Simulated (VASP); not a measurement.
Here is a VASP 6.6.1 calculation.

File INCAR:

```
ALGO     = Fast           # electronic algorithm
EDIFF    = 1E-6           # SCF threshold, eV
ENCUT    = 520            # plane-wave cutoff, eV
GGA      = PE             # functional
ISIF     = 2              # what is computed and relaxed
ISMEAR   = -1             # smearing method
LASPH    = True           # aspherical terms in the spheres
LCHARG   = True           # write CHGCAR
LELF     = True           # ELF
LREAL    = Auto         
LVHAR    = True         
LWAVE    = False          # write WAVECAR
NBANDS   = 62             # bands
NELECT   = 98.0         
NELM     = 100            # most SCF steps
PREC     = Accurate       # precision mode
SIGMA    = 0.0806         # smearing width, eV
```

Contents of KPOINTS:

```
k-points
0
Gamma
  4 3 4
```

Contents of POSCAR:

```
Be4Sn4N7
1.0
    5.4013790000      0.0060740000     -0.0060940000
    0.0070130000      6.2200820000     -0.0057510000
   -0.0057230000     -0.0046770000      5.0735500000
N Be Sn
7 4 4
Direct
    0.0605650000      0.1499980000      0.3651870000
    0.9127230000      0.8946000000      0.8903560000
    0.4380500000      0.6418300000      0.8635800000
    0.6138580000      0.3515990000      0.3667950000
    0.9508260000      0.3668660000      0.8492410000
    0.4282500000      0.1225690000      0.8807870000
    0.5863530000      0.8587910000      0.3575480000
    0.0778820000      0.6134910000      0.0294010000
    0.9269850000      0.3911510000      0.5272470000
    0.4181320000      0.1341910000      0.4855160000
    0.5856120000      0.8729700000      0.9661080000
    0.0930250000      0.1314380000      0.9879260000
    0.9085980000      0.8669870000      0.4790910000
    0.3991310000      0.6102810000      0.4777280000
    0.5479300000      0.3755860000      0.0123010000
```

Potentials or basis: VASP PAW PBE potentials, release 64 (N, Be, Sn_d).

The run is started by

```sh
$ cat potpaw_PBE.64/N/POTCAR potpaw_PBE.64/Be/POTCAR potpaw_PBE.64/Sn_d/POTCAR > POTCAR
$ mpirun -np 1 vasp_std > vasp.out
```

**Question.** Estimate the band gap on the k mesh.

**Answer.** 1.63 eV, indirect (least direct gap 1.80 eV).

**Question.** Predict the largest force.

**Answer.** 9.722 eV/Å.

Forces on the atoms (eV/Å):
```
N    2.406  1.395  4.016
N   -3.180 -7.122 -0.766
N   -2.128  2.721  1.654
N    0.606 -0.667  6.435
N   -3.465  8.926 -1.683
N    1.952 -5.534 -4.677
N   -4.102  2.574 -2.853
Be  -0.395  0.552 -3.074
Be  -0.879 -2.737 -0.459
Be   0.362 -0.647  0.604
Be   0.286  0.680  0.736
Sn   1.622 -2.149  1.857
Sn   3.819  0.049  2.003
Sn  -2.374 -0.067  0.206
Sn   5.472  2.026 -3.998
```

Caveat: the cell carries a net charge on a neutralising background, which shifts energy and pressure; the cell is charged against a uniform background, so pressure and absolute levels hang on convention; spin-orbit coupling is left out, which moves the levels of the heavy elements. Expect the measured gap to be larger: semilocal functionals such as PBE lack the derivative discontinuity.

Run time: the PBE single point behind this (15 atoms in its input) needed 4.4 min of wall time on one MPI rank of Intel Xeon 6975P-C (Granite Rapids). The host was shared, so the time is rough.
